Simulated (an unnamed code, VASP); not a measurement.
# As (black arsenene monolayer) in two plane-wave programs, part 2 of 2

Aim: how closely do two programs agree when they are given the same cell, functional and k mesh? Of the first pair: The structure shown is the start of the unnamed-code relaxation below; VASP solves that cell, so the two are compared at the walk's first step.

VASP 6.6.1 and the unnamed code.

So far: The structure; the unnamed code: relaxation, PBE with D3(BJ); VASP: single point, PBE with D3(BJ), start cell, pair 1.

## Step 4: Differences

Known differences besides the potentials themselves: the unnamed code cuts the interaction across the vacuum, VASP repeats the sheet with a dipole correction (LDIPOL); the data sets hold 60 valence electrons in the unnamed code (on its default PAW (the set named soft_2) files) and 20 in VASP; the cutoff is 420 eV in the unnamed code and 400 eV in VASP. Total energies have different zeros and are not compared.

Forces (eV/Å; atoms numbered as in POSCAR):

```tsv
atom	unnamed code x, y, z	VASP x, y, z
As1	-1.580, 0.000, 0.692	-1.654, 0.000, 0.661
As2	1.609, 0.000, -0.679	1.671, 0.000, -0.720
As3	1.580, 0.000, -0.692	1.654, 0.000, -0.661
As4	-1.609, 0.000, 0.679	-1.671, 0.000, 0.720
```

The forces differ by 45 meV/Å r.m.s., which is 4.3 % of the r.m.s. force of 1.040 eV/Å (both taken over all components). Where the cell holds vacuum, a pressure given here is an average over it and none of the material.

## Step 5: What the set-up changes

Further runs change the set-up of one program: the unnamed code's method, potentials or start, or VASP's data sets, cutoff or form of LDA. The table gives that difference for each run.

```tsv
run	r.m.s. force difference (meV/Å)
as above	45
VASP with the data sets As_d and a cutoff of 520 eV	5.8
```

## Step 6: unnamed code: relaxation, PBE with D3(BJ)

This run makes the geometry at which the two programs are then compared.

The structure compared here is the end of the unnamed-code relaxation.

This is the run of step 2 again, met here at its other cell.

## Step 7: VASP: single point, PBE with D3(BJ), relaxed cell, pair 2

The same cell, functional, mesh and smearing now go to VASP, with its own data sets.

File INCAR:

```
SYSTEM = As
PREC = Accurate
ENCUT = 400
EDIFF = 1E-06
NELM = 120
ISMEAR = -1
SIGMA = 0.05
LREAL = .FALSE.
ALGO = Normal
GGA = PE
IVDW = 12
NBANDS = 16
LORBIT = 11
LWAVE = .FALSE.
LCHARG = .FALSE.
ISIF = 2
LDIPOL = .TRUE.
IDIPOL = 3
DIPOL = 0.5 0.5 0.356
LVHAR = .TRUE.
LASPH = .TRUE.
GGA_COMPAT = .FALSE.
EFERMI = MIDGAP
NELMDL = -8
KPAR = 2
```

File POSCAR:

```
As
1.0
    4.5155377861      0.0000000000      0.0000000000
    0.0000000000      3.6968538025      0.0000000000
    0.0000000000      0.0000000000     28.7600000000
As
4
Direct
    0.0629902471      0.0000000000      0.3142475639
    0.4370882189      0.5000000000      0.3142467236
    0.9370097529      0.0000000000      0.3978525752
    0.5629117811      0.5000000000      0.3978534155
```

File KPOINTS:

```
Automatic mesh
0
Gamma
8 8 1
0 0 0
```

The projector-augmented-wave data sets are As (PBE family, release 64).

Command:

```sh
$ mpirun -np 2 vasp_std
```

Numbers of over 12 decimals in the logs are rounded to 6 here.

The log of the run:

```text
[... set-up lines as in an earlier step ...]
 entering main loop
       N       E                     dE             d eps       ncg     rms          rms(c)
DAV:   1     0.130914319402E+03    0.13091E+03   -0.51046E+03   800   0.679E+02
DAV:   2    -0.183755042562E+01   -0.13275E+03   -0.12585E+03  1256   0.133E+02
DAV:   3    -0.182294135212E+02   -0.16392E+02   -0.16330E+02  1112   0.586E+01
DAV:   4    -0.186026273149E+02   -0.37321E+00   -0.37254E+00  1088   0.111E+01
[...]
DAV:  21    -0.184903660673E+02   -0.87138E-05   -0.34139E-07   840   0.162E-03    0.268E-04
DAV:  22    -0.184903675047E+02   -0.14375E-05   -0.20205E-08   712   0.482E-04    0.224E-04
DAV:  23    -0.184903684005E+02   -0.89578E-06   -0.91325E-09   656   0.324E-04
   1 F= -.19518477E+02 E0= -.19518202E+02  d E =-.549482E-03
```

OUTCAR, selected parts (step 7):

```text
 Edisp (eV)   -1.02811

  Total       0.14047     0.15237     0.19166     0.00000     0.00000     0.00291
  in kB       0.46878     0.50849     0.63961     0.00000     0.00000     0.00973
  external pressure =        0.54 kB  Pullay stress =        0.00 kB

 POSITION                                       TOTAL-FORCE (eV/Angst)
 -----------------------------------------------------------------------------------
      0.28443      0.00000      9.03776        -0.042858      0.000000     -0.043262
      1.97369      1.84843      9.03774         0.041644      0.000000     -0.042660
      4.23110      0.00000     11.44224         0.042858      0.000000      0.043262
      2.54185      1.84843     11.44226        -0.041644      0.000000      0.042660
 -----------------------------------------------------------------------------------
    total drift:                                0.000000      0.000000      0.000039

  FREE ENERGIE OF THE ION-ELECTRON SYSTEM (eV)
  ---------------------------------------------------
  free  energy   TOTEN  =       -19.5184767317 eV

  energy  without entropy=      -19.5179272501  energy(sigma->0) =      -19.51820199

[... 1 part as in an earlier step ...]

[... 2 further parts left out ...]
[key lines of the parts left out:]
E-fermi :  -2.3139
```

## Step 8: Side by side

What differs besides the data sets and the points named for the pairs above, as far as they apply: the data sets hold 60 valence electrons in the unnamed code (on its default PAW (the set named soft_2) files) and 20 in VASP. Total energies have different zeros and are not compared.

The two programs side by side:

```tsv
quantity	unnamed code	VASP	difference
gap on the k mesh (eV)	0.394	0.385	+0.009
```

Forces (eV/Å; atoms numbered as in POSCAR):

```tsv
atom	unnamed code x, y, z	VASP x, y, z
As1	-0.003, 0.000, 0.001	-0.043, 0.000, -0.043
As2	0.002, 0.000, 0.002	0.042, 0.000, -0.043
As3	0.003, 0.000, -0.001	0.043, 0.000, 0.043
As4	-0.002, 0.000, -0.002	-0.042, 0.000, 0.043
```

The forces differ by 34 meV/Å r.m.s., where the r.m.s. force is 0.002 eV/Å in the unnamed code and 0.035 eV/Å in VASP: the atoms lie near their places of rest in the unnamed code, so a percentage would say little (all taken over all components). A gap on the mesh is an upper bound, since the band edges may lie between its points. Where the cell holds vacuum, a pressure given here is an average over it and none of the material.

## Step 9: Results

```yaml
r_m_s_force_difference_single_point_pbe_with_d3_bj_start_cell_pair_1: 4.3 % of the r.m.s. force
r_m_s_force_difference_single_point_pbe_with_d3_bj_relaxed_cell_pair_2: 34 meV/Å
```

The r.m.s. force difference is 34 meV/Å (single point, PBE with D3(BJ), relaxed cell, pair 2), beyond the 12 meV/Å picked in this series as the mark of a large difference. The data sets hold unlike numbers of valence electrons (60 in the unnamed code and 20 in VASP), so part of the differences may come from the potentials. Single point, PBE with D3(BJ), start cell, pair 1, VASP with the data sets As_d and a cutoff of 520 eV: r.m.s. force difference goes from 45 to 5.8 meV/Å. What causes the difference of the single point, PBE with D3(BJ), relaxed cell, pair 2 pair stays open here. Such differences can come from data sets, numerical settings and the points named under the comparisons, not from the functional's error against experiment.

[Lines on the potential files, build, host, timing and source positions are cut from VASP's logs without a mark.]

[Logs are printed without paths, hosts, clocks, repeated set-up lines and the standing remarks that a program may print on its own settings, such as how far it seeks lower states.]

[Hosts, paths, dates, database ids (printed as entryN), source tags and the programs' standing remarks are cut or masked in the printed files.]

[VASP runs that did not converge can be left out without a line of their own.]
